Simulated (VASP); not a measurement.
## Quasiparticle energies of Tellurium in VASP

Wanted: how far GW moves the Kohn-Sham levels of Tellurium. The cell has space group P3_121. The start is a cell from a database of measured crystal structures.

Main program and level: VASP 6.6.1; PBE; plane waves and PAW (Te_GW), in the first sound run; inputs show where later runs differ.

The database entry behind the starting cell differs from later determinations by our own check (inner coordinate of an old entry), so it need not match the best structure at ambient conditions.

## Step 1: Set-up

The structure is trigonal, space group P3_121 (No. 152). Conventional cell: a = 4.454 Å, b = 4.454 Å, c = 5.924 Å, α = 90.00°, β = 90.00°, γ = 120.00°. Nearest to Te lie 2 Te at 2.86 Å.

Coordinates:

```cif
data_structure
_symmetry_space_group_name_H-M 'P 1'
_symmetry_Int_Tables_number 1
_cell_length_a 4.4540
_cell_length_b 4.4540
_cell_length_c 5.9240
_cell_angle_alpha 90.000
_cell_angle_beta 90.000
_cell_angle_gamma 120.000
_cell_volume 101.78
loop_
_atom_site_label
_atom_site_type_symbol
_atom_site_fract_x
_atom_site_fract_y
_atom_site_fract_z
_atom_site_occupancy
Te1 Te 0.26900 0.00000 0.33333 1
Te2 Te 0.00000 0.26900 0.66667 1
Te3 Te 0.73100 0.73100 0.00000 1
```

## Step 2: Ground state

The orbitals come from a self-consistent PBE run with a tight EDIFF and a narrow smearing. KPOINTS_OPT adds the bands along a path, which shows whether the mesh holds the band edges.

INCAR reads:

```
SYSTEM = Te
PREC = Accurate
ENCUT = 300
EDIFF = 1E-08
NELM = 100
ISMEAR = 0
SIGMA = 0.01
LREAL = .FALSE.
ALGO = Normal
GGA = PE
NBANDS = 15
LORBIT = 11
LWAVE = .TRUE.
LCHARG = .FALSE.
KPAR = 4
```

POSCAR reads:

```
Te
1.0
    4.4540000000      0.0000000000      0.0000000000
   -2.2270000000      3.8572771485      0.0000000000
    0.0000000000      0.0000000000      5.9240000000
Te
3
Direct
    0.2690000000      0.0000000000      0.3333333333
    0.0000000000      0.2690000000      0.6666666667
    0.7310000000      0.7310000000      0.0000000000
```

KPOINTS reads:

```
Automatic mesh
0
Gamma
3 3 4
0 0 0
```

KPOINTS_OPT reads:

```
Line mode
12
Line-mode
Reciprocal
  0.00000000   0.00000000   0.00000000 GAMMA
  0.50000000   0.00000000   0.00000000 M

  0.50000000   0.00000000   0.00000000 M
  0.33333333   0.33333333   0.00000000 K

  0.33333333   0.33333333   0.00000000 K
  0.00000000   0.00000000   0.00000000 GAMMA

  0.00000000   0.00000000   0.00000000 GAMMA
  0.00000000   0.00000000   0.50000000 A

  0.00000000   0.00000000   0.50000000 A
  0.50000000   0.00000000   0.50000000 L

  0.50000000   0.00000000   0.50000000 L
  0.33333333   0.33333333   0.50000000 H

  0.33333333   0.33333333   0.50000000 H
  0.00000000   0.00000000   0.50000000 A

  0.50000000   0.00000000   0.50000000 L
  0.50000000   0.00000000   0.00000000 M

  0.33333333   0.33333333   0.00000000 K
  0.33333333   0.33333333   0.50000000 H
```

Potentials, in the order of the species: Te_GW (PBE family, release 64).

On the command line:

```bash
> mpirun -np 8 vasp_std
```

Output:

```text
[banner, memory and clock lines left out]
running    8 mpi-ranks, on    1 nodes
 distrk:  each k-point on    2 cores,    4 groups
 distr:  one band on    1 cores,    2 groups

 POSCAR found type information on POSCAR Te
 POSCAR found :  1 types and       3 ions
|                                                                             |
|           W    W    AA    RRRRR   N    N  II  N    N   GGGG   !!!           |
|           W    W   A  A   R    R  NN   N  II  NN   N  G    G  !!!           |
|           W    W  A    A  R    R  N N  N  II  N N  N  G       !!!           |
|           W WW W  AAAAAA  RRRRR   N  N N  II  N  N N  G  GGG   !            |
|           WW  WW  A    A  R   R   N   NN  II  N   NN  G    G                |
|           W    W  A    A  R    R  N    N  II  N    N   GGGG   !!!           |
|                                                                             |
|     For optimal performance we recommend to set                             |
|       NCORE = 2 up to number-of-cores-per-socket                            |
|     NCORE specifies how many cores store one orbital (NPAR=cpu/NCORE).      |
|     This setting can greatly improve the performance of VASP for DFT.       |
|     The default, NCORE=1 might be grossly inefficient on modern             |
|     multi-core architectures or massively parallel machines. Do your        |
|     Unfortunately you need to use the default for GW and RPA                |
|     calculations (for HF NCORE is supported but not extensively tested      |
|     yet).                                                                   |
|                                                                             |

 LDA part: xc-table for (Slater+PW92), standard interpolation
|                                                                             |
|           W    W    AA    RRRRR   N    N  II  N    N   GGGG   !!!           |
|           W    W   A  A   R    R  NN   N  II  NN   N  G    G  !!!           |
|           W    W  A    A  R    R  N N  N  II  N N  N  G       !!!           |
|           W WW W  AAAAAA  RRRRR   N  N N  II  N  N N  G  GGG   !            |
|           WW  WW  A    A  R   R   N   NN  II  N   NN  G    G                |
|           W    W  A    A  R    R  N    N  II  N    N   GGGG   !!!           |
|                                                                             |
|     The number of bands has been changed from the values supplied in        |
|     The orbitals not found in the WAVECAR file will be initialized with     |
|     random numbers, which is usually adequate. For correlated               |
|     calculations, however, you should redo the groundstate calculation.     |
|     I found NBANDS = 15. Now, NBANDS = 16.                                  |
|                                                                             |

 POSCAR, INCAR and KPOINTS ok, starting setup
 FFT: planning ... GRIDC
 FFT: planning ... GRID_SOFT
 FFT: planning ... GRID
 WAVECAR not read
 entering main loop
       N       E                     dE             d eps       ncg     rms          rms(c)
DAV:   1     0.563016482846E+02    0.56302E+02   -0.47336E+03   320   0.591E+02
DAV:   2    -0.577880098327E+01   -0.62080E+02   -0.59019E+02   472   0.123E+02
DAV:   3    -0.924238295020E+01   -0.34636E+01   -0.34503E+01   368   0.314E+01
DAV:   4    -0.944626383631E+01   -0.20388E+00   -0.20386E+00   536   0.878E+00
DAV:   5    -0.944771744923E+01   -0.14536E-02   -0.14536E-02   376   0.793E-01    0.164E+00
DAV:   6    -0.942526426902E+01    0.22453E-01   -0.18125E-02   448   0.796E-01    0.987E-01
DAV:   7    -0.941954364792E+01    0.57206E-02   -0.33364E-02   456   0.107E+00    0.119E-01
DAV:   8    -0.941971643601E+01   -0.17279E-03   -0.56637E-03   416   0.410E-01    0.328E-02
DAV:   9    -0.941977902426E+01   -0.62588E-04   -0.32682E-04   464   0.126E-01    0.171E-02
DAV:  10    -0.941978789965E+01   -0.88754E-05   -0.50995E-05   448   0.406E-02    0.373E-03
DAV:  11    -0.941978771363E+01    0.18602E-06   -0.37939E-06   472   0.116E-02    0.256E-03
DAV:  12    -0.941978780850E+01   -0.94873E-07   -0.52319E-07   440   0.402E-03    0.568E-04
DAV:  13    -0.941978775528E+01    0.53217E-07   -0.10415E-07   456   0.184E-03    0.216E-04
DAV:  14    -0.941978778231E+01   -0.27024E-07   -0.61609E-09   312   0.504E-04    0.871E-05
DAV:  15    -0.941978780199E+01   -0.19686E-07   -0.10054E-09   296   0.285E-04    0.309E-05
DAV:  16    -0.941978780565E+01   -0.36541E-08   -0.29135E-10   248   0.143E-04
   1 F= -.94197878E+01 E0= -.94197878E+01  d E =-.390777E-21
 Start KPOINTS_OPT (optional k-point list driver)
k-point batch [1-10\108]
       N       E                     dE             ncg
DAV:   1     0.824862457323E+03   -0.50200E+03      320
DAV:   2     0.142956523650E+03   -0.68191E+03      440
DAV:   3     0.986868472120E+02   -0.44270E+02      400
DAV:   4     0.961420252749E+02   -0.25448E+01      520
DAV:   5     0.961176990035E+02   -0.24326E-01      408
DAV:   6     0.961170287958E+02   -0.67021E-03      520
DAV:   7     0.961170236277E+02   -0.51681E-05      440
DAV:   8     0.961170234876E+02   -0.14011E-06      528
DAV:   9     0.961170234866E+02   -0.95173E-09      352
[...]
k-point batch [101-108\108]
       N       E                     dE             ncg
DAV:   1     0.142861370590E+04   -0.28329E+04      256
DAV:   2     0.915323576489E+03   -0.51329E+03      368
DAV:   3     0.886661904177E+03   -0.28662E+02      328
DAV:   4     0.885151785021E+03   -0.15101E+01      424
DAV:   5     0.885140766503E+03   -0.11019E-01      336
DAV:   6     0.885140444512E+03   -0.32199E-03      392
DAV:   7     0.885140441580E+03   -0.29323E-05      344
DAV:   8     0.885140441503E+03   -0.77425E-07      416
DAV:   9     0.885140441502E+03   -0.93064E-09      272
 writing wavefunctions
```

The job ended after 13 s (8 MPI ranks of AMD EPYC 7R43, shared host; peak memory 0.96 GiB).

The logs omit lines about the potential files and the build; timing stands in the text.

From OUTCAR (step 2):

```text
ion  position               nearest neighbor table
   1  0.269  0.000  0.333-   3 2.86   2 2.86   3 3.47   3 3.47   2 3.47   2 3.47
   2  0.000  0.269  0.667-   3 2.86   1 2.86   3 3.47   3 3.47   1 3.47   1 3.47
   3  0.731  0.731  0.000-   1 2.86   2 2.86   1 3.47   2 3.47   2 3.47   1 3.47

  LATTYP: Found a hexagonal cell.
 ALAT       =     4.4540000000
 C/A-ratio  =     1.3300404131

 Subroutine GETGRP returns: Found  6 space group operations
 (whereof  2 operations were pure point group operations)

The static configuration has the point symmetry C_2 .
 The point group associated with its full space group is D_3 .

 Found     10 irreducible k-points:

   k-points           NKPTS =     10   k-points in BZ     NKDIM =     10   number of bands    NBANDS=     16

   dimension x,y,z NGX =    28 NGY =   28 NGZ =   36
   dimension x,y,z NGXF=    56 NGYF=   56 NGZF=   72

   ENCUT  =  300.0 eV  22.05 Ry    4.70 a.u.   6.29  6.29  8.37*2*pi/ulx,y,z

   NELECT =      18.0000    total number of electrons

 k-points in reciprocal lattice and weights: Automatic mesh
   0.00000000  0.00000000  0.00000000       0.028
   0.33333333  0.00000000  0.00000000       0.167
   0.33333333  0.33333333  0.00000000       0.056
   0.00000000  0.00000000  0.25000000       0.056
   0.33333333  0.00000000  0.25000000       0.167
   0.00000000  0.33333333  0.25000000       0.167
   0.33333333  0.33333333  0.25000000       0.111
   0.00000000  0.00000000  0.50000000       0.028
   0.33333333  0.00000000  0.50000000       0.167
   0.33333333  0.33333333  0.50000000       0.056

 average (electrostatic) potential at core
       1 -89.0433       2 -89.0433       3 -89.0433

 E-fermi :   6.0227

 k-point     1 :       0.0000    0.0000    0.0000
  band No.  band energies     occupation
    ...
      5       3.2026      2.00000
      6       3.2026      2.00000
      7       4.2759      2.00000
      8       4.2759      2.00000
      9       5.1101      2.00000
     10       6.9519      0.00000
     11       6.9519      0.00000
     12       7.5522      0.00000
     13      10.9532      0.00000
     14      10.9532      0.00000
    ...

 k-point     2 :       0.3333    0.0000    0.0000
  band No.  band energies     occupation
    ...
      5       1.7509      2.00000
      6       2.3491      2.00000
      7       3.5824      2.00000
      8       4.9945      2.00000
      9       5.1468      2.00000
     10       6.7872      0.00000
     11       6.9474      0.00000
     12       8.7072      0.00000
     13       9.2940      0.00000
     14      11.9213      0.00000
    ...

 k-point     3 :       0.3333    0.3333    0.0000
  band No.  band energies     occupation
    ...
      5       1.4620      2.00000
      6       2.8727      2.00000
      7       2.8727      2.00000
      8       3.0166      2.00000
      9       3.2478      2.00000
     10       8.8154      0.00000
     11       8.8154      0.00000
     12       9.1159      0.00000
     13      10.8238      0.00000
     14      11.8011      0.00000
    ...

  Total        0.8076186      0.8076186      0.6923368     -0.0000000     -0.0000000      0.0000000
  in kB       12.7136658     12.7136658     10.8988802     -0.0000000     -0.0000000      0.0000000
  external PRESSURE =      12.1087373 kB  Pullay stress =       0.0000000 kB

  energy-cutoff  :      300.00
  volume of cell :      101.78
      direct lattice vectors                 reciprocal lattice vectors
     4.454000000  0.000000000  0.000000000     0.224517288  0.129625117  0.000000000
    -2.227000000  3.857277149  0.000000000     0.000000000  0.259250233  0.000000000
     0.000000000  0.000000000  5.924000000     0.000000000  0.000000000  0.168804862

 POSITION                                       TOTAL-FORCE (eV/Angst)
 -----------------------------------------------------------------------------------
      1.19813      0.00000      1.97467         0.148119      0.000000      0.000000
     -0.59906      1.03761      3.94933        -0.074060      0.128275     -0.000000
      1.62794      2.81967      0.00000        -0.074060     -0.128275     -0.000000
 -----------------------------------------------------------------------------------
    total drift:                                0.000000     -0.000000      0.000000

  FREE ENERGIE OF THE ION-ELECTRON SYSTEM (eV)
  ---------------------------------------------------
  free  energy   TOTEN  =        -9.4197878056 eV

  energy  without entropy=       -9.4197878056  energy(sigma->0) =       -9.41978781

 total charge
# of ion       s       p       d       tot
------------------------------------------
    1        1.670   2.333   0.083   4.086
    2        1.670   2.333   0.083   4.086
    3        1.670   2.333   0.083   4.086
--------------------------------------------------
tot          5.010   6.999   0.248  12.257

[... 3 further parts left out ...]
```

Numbers from this step:

```
free energy (TOTEN)               : -9.420 eV
Fermi energy                      : 6.023 eV
pressure                          : 1.211 GPa
least gap on mesh and path        : 0.1381 eV
least direct gap on mesh and path : 0.1536 eV
```

The highest empty bands on the path are converged less tightly, to about 0.1 eV. Electronic bands along the path, in eV, zero at the valence-band top; v1 is the highest filled band, c1 the lowest empty one:

```
          point     v4     v3     v2     v1    c1    c2    c3    c4
              Γ  -2.77  -1.70  -1.70  -0.86  0.98  0.98  1.58  4.98
0.55 of the way  -3.48  -1.79  -0.99  -0.83  0.81  1.02  2.10  3.64
              M  -3.62  -3.54  -1.05  -0.83  0.82  0.88  2.93  3.70
0.45 of the way  -3.49  -3.42  -1.83  -1.78  1.62  1.93  3.53  3.60
              K  -3.10  -3.10  -2.96  -2.73  2.84  2.84  3.14  4.85
0.45 of the way  -3.09  -2.00  -1.57  -1.55  1.65  1.71  2.00  4.21
              Γ  -2.77  -1.70  -1.70  -0.86  0.98  0.98  1.58  4.98
0.45 of the way  -2.53  -1.54  -1.51  -0.88  0.68  0.73  1.13  4.44
              A  -2.69  -1.34  -1.05  -1.05  0.44  0.46  0.46  4.01
0.45 of the way  -3.08  -2.05  -1.89  -1.41  1.18  1.67  2.14  4.44
              L  -3.66  -2.48  -2.14  -0.22  0.71  1.93  2.53  4.54
0.55 of the way  -4.48  -1.38  -1.21  -0.11  0.67  1.50  1.93  5.00
              H  -5.04  -0.99  -0.02  -0.02  0.14  1.30  1.30  5.91
0.55 of the way  -3.60  -2.05  -1.79  -0.83  0.70  2.07  2.22  4.61
              A  -2.69  -1.34  -1.05  -1.05  0.44  0.46  0.46  4.01
      jump to L  -3.66  -2.48  -2.14  -0.22  0.71  1.93  2.53  4.54
0.55 of the way  -3.64  -2.25  -1.64  -1.42  1.10  1.78  2.77  3.58
              M  -3.62  -3.54  -1.05  -0.83  0.82  0.88  2.93  3.70
      jump to K  -3.10  -3.10  -2.96  -2.73  2.84  2.84  3.14  4.85
0.45 of the way  -4.12  -2.69  -1.72  -1.29  1.91  2.46  2.51  5.24
              H  -5.04  -0.99  -0.02  -0.02  0.14  1.30  1.30  5.91
```

The cell has a gap of 0.138 eV on mesh and path. Spin-orbit coupling is left out, which can shift or reorder these edges. Forces of up to 0.15 eV/Å remain in these settings.

## Step 3: Empty bands, functional PBE

The next step needs empty bands that the ground-state run didn't converge, so the Hamiltonian is diagonalised exactly for NBANDS bands, in a single step. LOPTICS writes the k-derivatives of the orbitals (WAVEDER), which give the long-wavelength limit of the screening.

INCAR reads:

```
SYSTEM = Te
PREC = Accurate
ENCUT = 300
ISMEAR = 0
SIGMA = 0.01
LREAL = .FALSE.
GGA = PE
NBANDS = 520
ALGO = Exact
NELM = 1
LWAVE = .TRUE.
LCHARG = .FALSE.
LOPTICS = .TRUE.
NEDOS = 1000
CSHIFT = 0.1
```

POSCAR is that of step 2.

KPOINTS is that of step 2.

On the command line:

```bash
> mpirun -np 8 vasp_std
```

Output:

```text
[banner, memory and clock lines left out]
running    8 mpi-ranks, on    1 nodes
 distrk:  each k-point on    8 cores,    1 groups
 distr:  one band on    1 cores,    8 groups

 POSCAR found type information on POSCAR Te
 POSCAR found :  1 types and       3 ions
 [... a notice as in an earlier step ...]

 LDA part: xc-table for (Slater+PW92), standard interpolation
 found WAVECAR, reading the header
  number of bands has changed, file:    16 present:   520
  trying to continue reading WAVECAR, but it might fail
 POSCAR, INCAR and KPOINTS ok, starting setup
 FFT: planning ... GRIDC
 FFT: planning ... GRID_SOFT
 FFT: planning ... GRID
 reading WAVECAR
 random initialization beyond band           16
 the WAVECAR file was read successfully
 initial charge from wavefunction
 entering main loop
       N       E                     dE             d eps       ncg     rms          rms(c)
DIA:   1    -0.941978780593E+01   -0.94198E+01    0.00000E+00     0   0.000E+00
   1 F= -.94197878E+01 E0= -.94197878E+01  d E =-.232264E-21
 writing wavefunctions
 optical routines
 imaginary and real dielectric function
 recalculating local potential from charge density
 direction            1
 direction            2
 direction            3
```

The job ended after 13 s (8 MPI ranks; peak memory 1.1 GiB).

Parts of OUTCAR (step 3):

```text
 Found     10 irreducible k-points:

   k-points           NKPTS =     10   k-points in BZ     NKDIM =     10   number of bands    NBANDS=    520

   NELECT =      18.0000    total number of electrons

 E-fermi :   6.0469

  Total        0.8075721      0.8075721      0.6923044      0.0000000     -0.0000000      0.0000000
  in kB       12.7129344     12.7129344     10.8983710      0.0000000     -0.0000000      0.0000000
  external PRESSURE =      12.1080799 kB  Pullay stress =       0.0000000 kB

 POSITION                                       TOTAL-FORCE (eV/Angst)
 -----------------------------------------------------------------------------------
      1.19813      0.00000      1.97467         0.148121      0.000000     -0.000000
     -0.59906      1.03761      3.94933        -0.074061      0.128277      0.000000
      1.62794      2.81967      0.00000        -0.074061     -0.128277     -0.000000
 -----------------------------------------------------------------------------------
    total drift:                                0.000000     -0.000000      0.000000

  FREE ENERGIE OF THE ION-ELECTRON SYSTEM (eV)
  ---------------------------------------------------
  free  energy   TOTEN  =        -9.4197878059 eV

  energy  without entropy=       -9.4197878059  energy(sigma->0) =       -9.41978781

 plasma frequency squared (from intraband transitions) (eV^2)
  --------------------------------------------------------------------------------------
       0.000      -0.000       0.000
       0.000       0.000       0.000
       0.000       0.000       0.000

[... 15 parts as in an earlier step ...]
```

The gap is read on the k-mesh alone, so it is an upper bound where the band edges lie off the mesh, and a coarse mesh can show a gap where there is none.

A gap read on the k-mesh alone can miss the band edges.

This step gave:

* gap on the k-mesh: 0.1536 eV
* least direct gap on the k-mesh: 0.1536 eV

WAVECAR now holds 520 bands for 18 electrons. Its independent-particle dielectric tensor has xx, yy, zz = 1391.1, 1391.1, 61.2 on this mesh. It isn't tested for convergence in mesh or bands and lacks local fields, and at a small direct gap a coarse mesh makes it too large, which overscreens the GW step.

[end of part 1 of 4]

[Lines on the potential files, build, host, timing and source positions are cut from VASP's logs without a mark.]

[Logs are printed without paths, hosts, clocks, repeated set-up lines and the standing remarks that a program may print on its own settings, such as how far it seeks lower states.]

[Hosts, paths, dates, database ids (printed as entryN), source tags and the programs' standing remarks are cut or masked in the printed files.]

[Pressures printed for these runs are not shown converged in the cutoff: they can be off by several GPa and have the wrong sign.]

[In band tables of VASP the shares of atoms and orbitals are scaled to a sum of 1 inside the atoms' spheres.]
